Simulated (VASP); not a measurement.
Input:

```xyz
6
Lattice="4.4604 0.0000 0.0000 0.0000 4.4604 0.0000 0.0000 0.0000 12.8676" Properties=species:S:1:pos:R:3 pbc="T T T"
Hg     0.0000     0.0000     6.4338
Hg     2.2302     2.2302     0.0000
I      2.2302     0.0000     1.7603
I      2.2302     0.0000     8.1941
I      0.0000     2.2302     4.6735
I      0.0000     2.2302    11.1074
```

All values below come from LDA (Ceperley-Alder, Perdew-Zunger), VASP's LDA PAW potentials (set 64) (plane waves; VASP). Numerical set-up: 300 eV cut-off, 3×3×1 Γ-centred mesh, Gaussian smearing of 0.010 eV, potentials Hg I.

### Question
Which forces act on the atoms, in eV/Å?

### Answer

```json
[
 {"atom": "Hg1", "Fx": "0.000", "Fy": "0.000", "Fz": "0.000"},
 {"atom": "Hg2", "Fx": "0.000", "Fy": "0.000", "Fz": "0.000"},
 {"atom": "I3", "Fx": "0.000", "Fy": "0.000", "Fz": "-0.198"},
 {"atom": "I4", "Fx": "0.000", "Fy": "0.000", "Fz": "-0.198"},
 {"atom": "I5", "Fx": "0.000", "Fy": "0.000", "Fz": "0.198"},
 {"atom": "I6", "Fx": "0.000", "Fy": "0.000", "Fz": "0.198"}
]
```

### Question
Give the stress tensor in GPa (positive for a compressed cell).

### Answer

```
-1.74   0.00   0.00
 0.00  -1.74   0.00
 0.00   0.00  -2.33
```
The pressure is its mean diagonal, -1.93 GPa.

The structure comes from a computed database's HgI2 entry, a phase known from measurement. The cell was not relaxed at this level. The k-mesh is coarse (spacing up to 0.49 per Å, 2π included), so the numbers may not be converged in it.
